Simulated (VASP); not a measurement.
Method: PBE GGA, VASP's PBE PAW potentials (set 64) (plane waves; VASP).

A VASP calculation is set up with these files.

**KPOINTS**
```
Automatic mesh
0
Gamma
4 4 1
0 0 0
```

File POSCAR:
```
MgO slab of MgO/Ta
1
    6.6565940000     0.0000000000     0.0000000000
    0.0000000000     6.6565940000     0.0000000000
    0.0000000000     0.0000000000    21.3150000000
O Mg
20 20
Direct
  0.2000000000   0.9000000000   0.3487759049
  0.2000000000   0.9000000000   0.5498451904
  0.1000000000   0.2000000000   0.4501548096
  0.1000000000   0.2000000000   0.6512240951
  0.4000000000   0.3000000000   0.3487759049
  0.4000000000   0.3000000000   0.5498451904
  0.3000000000   0.6000000000   0.4501548096
  0.3000000000   0.6000000000   0.6512240951
  0.6000000000   0.7000000000   0.3487759049
  0.6000000000   0.7000000000   0.5498451904
  0.5000000000   0.0000000000   0.4501548096
  0.5000000000   0.0000000000   0.6512240951
  0.8000000000   0.1000000000   0.3487759049
  0.8000000000   0.1000000000   0.5498451904
  0.7000000000   0.4000000000   0.4501548096
  0.7000000000   0.4000000000   0.6512240951
  0.0000000000   0.5000000000   0.3487759049
  0.0000000000   0.5000000000   0.5498451904
  0.9000000000   0.8000000000   0.4501548096
  0.9000000000   0.8000000000   0.6512240951
  0.1000000000   0.2000000000   0.3510129909
  0.2000000000   0.9000000000   0.4497488299
  0.1000000000   0.2000000000   0.5502511701
  0.2000000000   0.9000000000   0.6489870091
  0.3000000000   0.6000000000   0.3510129909
  0.4000000000   0.3000000000   0.4497488299
  0.3000000000   0.6000000000   0.5502511701
  0.4000000000   0.3000000000   0.6489870091
  0.5000000000   0.0000000000   0.3510129909
  0.6000000000   0.7000000000   0.4497488299
  0.5000000000   0.0000000000   0.5502511701
  0.6000000000   0.7000000000   0.6489870091
  0.7000000000   0.4000000000   0.3510129909
  0.8000000000   0.1000000000   0.4497488299
  0.7000000000   0.4000000000   0.5502511701
  0.8000000000   0.1000000000   0.6489870091
  0.9000000000   0.8000000000   0.3510129909
  0.0000000000   0.5000000000   0.4497488299
  0.9000000000   0.8000000000   0.5502511701
  0.0000000000   0.5000000000   0.6489870091
```

**INCAR**
```
# general
SYSTEM   =  MgO slab of MgO/Ta
PREC     =  Normal
ENCUT    =  450   # plane-wave cut-off (eV)
LREAL    =  Auto   # projection in real space or not
LASPH    =  .TRUE.   # aspherical one-centre terms
SYMPREC  =  1E-4

# electronic loop
EDIFF    =  1E-6   # SCF stop (eV)
NELM     =  100   # most electronic steps
NELMIN   =  4
ALGO     =  Normal   # blocked Davidson

# smearing
ISMEAR   =  0
SIGMA    =  0.05   # width (eV)

# functional
GGA      =  PE

# output
LWAVE    =  .FALSE.
LCHARG   =  .FALSE.
LORBIT   =  11   # lm-projected
LVHAR    =  .TRUE.

# other
LDIPOL   =  .TRUE.
IDIPOL   =  3
DIPOL    =  0.5 0.5 0.5
```

POTCAR, in this order: O Mg (PBE.64 set). Program: vasp_std. Read from the step before: WAVECAR.

The run wrote:

File OSZICAR:
```
       N       E                     dE             d eps       ncg     rms          rms(c)
DAV:   1    -0.233549516371E+03   -0.23355E+03   -0.11407E-05  1209   0.112E-02    0.600E-03
DAV:   2    -0.233549515501E+03    0.87052E-06   -0.50528E-06  1163   0.943E-03    0.728E-04
DAV:   3    -0.233549515608E+03   -0.10750E-06   -0.92661E-07   838   0.299E-03    0.714E-04
DAV:   4    -0.233549515603E+03    0.52132E-08   -0.71910E-08   846   0.950E-04
   1 F= -.23354952E+03 E0= -.23354952E+03  d E =-.203004E-17
```

File OUTCAR:
```
------------------------ aborting loop because EDIFF is reached ----------------------------------------
  FORCE on cell =-STRESS in cart. coord.  units (eV):
  Direction    XX          YY          ZZ          XY          YZ          ZX
  --------------------------------------------------------------------------------------
  Total      -13.6926442    -13.6926442     -1.7427204     -0.0000000      0.0000000      0.0000000
  in kB      -23.2278189    -23.2278189     -2.9563021     -0.0000000      0.0000000      0.0000000
  external PRESSURE =     -16.4706466 kB  Pullay stress =       0.0000000 kB
  volume of cell :      944.47
      direct lattice vectors                 reciprocal lattice vectors
     6.656594000  0.000000000  0.000000000     0.150226978  0.000000000  0.000000000
     0.000000000  6.656594000  0.000000000     0.000000000  0.150226978  0.000000000
     0.000000000  0.000000000 21.315000000     0.000000000  0.000000000  0.046915318
 POSITION                                       TOTAL-FORCE (eV/Angst)
 -----------------------------------------------------------------------------------
      1.33132      5.99093      7.43416        -0.000000     -0.000000     -0.029375
      1.33132      5.99093     11.71995        -0.000000     -0.000000     -0.016514
      0.66566      1.33132      9.59505         0.000000      0.000000      0.016514
      0.66566      1.33132     13.88084        -0.000000     -0.000000      0.029375
      2.66264      1.99698      7.43416        -0.000000     -0.000000     -0.029375
      2.66264      1.99698     11.71995        -0.000000     -0.000000     -0.016514
      1.99698      3.99396      9.59505         0.000000     -0.000000      0.016514
      1.99698      3.99396     13.88084        -0.000000      0.000000      0.029375
      3.99396      4.65962      7.43416         0.000000     -0.000000     -0.029375
      3.99396      4.65962     11.71995        -0.000000      0.000000     -0.016514
      3.32830      0.00000      9.59505         0.000000      0.000000      0.016514
      3.32830      0.00000     13.88084        -0.000000      0.000000      0.029375
      5.32528      0.66566      7.43416         0.000000      0.000000     -0.029375
      5.32528      0.66566     11.71995        -0.000000     -0.000000     -0.016514
      4.65962      2.66264      9.59505         0.000000      0.000000      0.016514
      4.65962      2.66264     13.88084        -0.000000      0.000000      0.029375
      0.00000      3.32830      7.43416        -0.000000      0.000000     -0.029375
      0.00000      3.32830     11.71995         0.000000      0.000000     -0.016514
      5.99093      5.32528      9.59505         0.000000      0.000000      0.016514
      5.99093      5.32528     13.88084        -0.000000      0.000000      0.029375
      0.66566      1.33132      7.48184        -0.000000     -0.000000     -0.005100
      1.33132      5.99093      9.58640        -0.000000      0.000000     -0.001325
      0.66566      1.33132     11.72860        -0.000000      0.000000      0.001325
      1.33132      5.99093     13.83316        -0.000000     -0.000000      0.005100
      1.99698      3.99396      7.48184        -0.000000      0.000000     -0.005100
      2.66264      1.99698      9.58640        -0.000000      0.000000     -0.001325
      1.99698      3.99396     11.72860        -0.000000     -0.000000      0.001325
      2.66264      1.99698     13.83316        -0.000000      0.000000      0.005100
      3.32830      0.00000      7.48184        -0.000000      0.000000     -0.005100
      3.99396      4.65962      9.58640        -0.000000     -0.000000     -0.001325
      3.32830      0.00000     11.72860        -0.000000      0.000000      0.001325
      3.99396      4.65962     13.83316        -0.000000      0.000000      0.005100
      4.65962      2.66264      7.48184        -0.000000     -0.000000     -0.005100
      5.32528      0.66566      9.58640        -0.000000      0.000000     -0.001325
      4.65962      2.66264     11.72860        -0.000000      0.000000      0.001325
      5.32528      0.66566     13.83316        -0.000000     -0.000000      0.005100
      5.99093      5.32528      7.48184         0.000000      0.000000     -0.005100
      0.00000      3.32830      9.58640        -0.000000      0.000000     -0.001325
      5.99093      5.32528     11.72860        -0.000000      0.000000      0.001325
      0.00000      3.32830     13.83316        -0.000000      0.000000      0.005100
 -----------------------------------------------------------------------------------
    total drift:                               -0.000000     -0.000000      0.000000
  FREE ENERGIE OF THE ION-ELECTRON SYSTEM (eV)
  ---------------------------------------------------
  free  energy   TOTEN  =      -233.5495156033 eV

  energy  without entropy=     -233.5495156033  energy(sigma->0) =     -233.54951560

 total charge

# of ion       s       p       d       tot
------------------------------------------
    1        1.552   3.505   0.000   5.058
    2        1.552   3.557   0.000   5.110
    3        1.552   3.557   0.000   5.110
    4        1.552   3.505   0.000   5.058
    5        1.552   3.505   0.000   5.058
    6        1.552   3.557   0.000   5.110
    7        1.552   3.557   0.000   5.110
    8        1.552   3.505   0.000   5.058
    9        1.552   3.505   0.000   5.058
   10        1.552   3.557   0.000   5.110
   11        1.552   3.557   0.000   5.110
   12        1.552   3.505   0.000   5.058
   13        1.552   3.505   0.000   5.058
   14        1.552   3.557   0.000   5.110
   15        1.552   3.557   0.000   5.110
   16        1.552   3.505   0.000   5.058
   17        1.552   3.505   0.000   5.058
   18        1.552   3.557   0.000   5.110
   19        1.552   3.557   0.000   5.110
   20        1.552   3.505   0.000   5.058
   21        0.144   0.158   0.066   0.368
   22        0.148   0.176   0.077   0.401
   23        0.148   0.176   0.077   0.401
   24        0.144   0.158   0.066   0.368
   25        0.144   0.158   0.066   0.368
   26        0.148   0.176   0.077   0.401
   27        0.148   0.176   0.077   0.401
   28        0.144   0.158   0.066   0.368
   29        0.144   0.158   0.066   0.368
   30        0.148   0.176   0.077   0.401
   31        0.148   0.176   0.077   0.401
   32        0.144   0.158   0.066   0.368
   33        0.144   0.158   0.066   0.368
   34        0.148   0.176   0.077   0.401
   35        0.148   0.176   0.077   0.401
   36        0.144   0.158   0.066   0.368
   37        0.144   0.158   0.066   0.368
   38        0.148   0.176   0.077   0.401
   39        0.148   0.176   0.077   0.401
   40        0.144   0.158   0.066   0.368
--------------------------------------------------
tot         33.961  73.969   1.427 109.356
```
(Selected blocks of OUTCAR.)

File OUTCAR:
```
 val. band max:       -1.8932182894   @ k =   0.0000   0.0000   0.0000

 cond. band min:       1.6887057138   @ k =   0.0000   0.0000   0.0000


 Fermi energy:        -1.5970302755

 k-point     1 :       0.0000    0.0000    0.0000
  band No.  band energies     occupation
      1     -18.8796      2.00000
      2     -18.3223      2.00000
      3     -17.9483      2.00000
      4     -17.9482      2.00000
      5     -17.9482      2.00000
      6     -17.9482      2.00000
      7     -17.7396      2.00000
      8     -17.7353      2.00000
      9     -17.7352      2.00000
     10     -17.7352      2.00000
     11     -17.7352      2.00000
     12     -17.5510      2.00000
     13     -17.2842      2.00000
     14     -17.2841      2.00000
     15     -17.2841      2.00000
     16     -17.2841      2.00000
     17     -17.2809      2.00000
     18     -17.2808      2.00000
     19     -17.2808      2.00000
     20     -17.2808      2.00000
     21      -5.6123      2.00000
     22      -5.6122      2.00000
     23      -5.6122      2.00000
     24      -5.6122      2.00000
     25      -5.6019      2.00000
     26      -5.6018      2.00000
     27      -5.6018      2.00000
     28      -5.6018      2.00000
     29      -5.5654      2.00000
     30      -5.0419      2.00000
     31      -5.0418      2.00000
     32      -5.0418      2.00000
     33      -5.0418      2.00000
     34      -5.0090      2.00000
     35      -5.0089      2.00000
     36      -5.0089      2.00000
     37      -5.0089      2.00000
     38      -4.5254      2.00000
     39      -3.7357      2.00000
     40      -3.7357      2.00000
     41      -3.7357      2.00000
     42      -3.7357      2.00000
     43      -3.5038      2.00000
     44      -3.5038      2.00000
     45      -3.5038      2.00000
     46      -3.5037      2.00000
     47      -3.3379      2.00000
     48      -3.1859      2.00000
     49      -3.1858      2.00000
     50      -3.1858      2.00000
     51      -3.1858      2.00000
...
```

The stress is averaged over the whole cell, vacuum included, and carries a Pulay error at this cut-off.

The cell is a thin slab with vacuum, built from MgO (rock salt). Its in-plane lattice is strained to fit a shared MgO/Ta contact cell and isn't relaxed for the free slab, so the in-plane stress isn't zero.
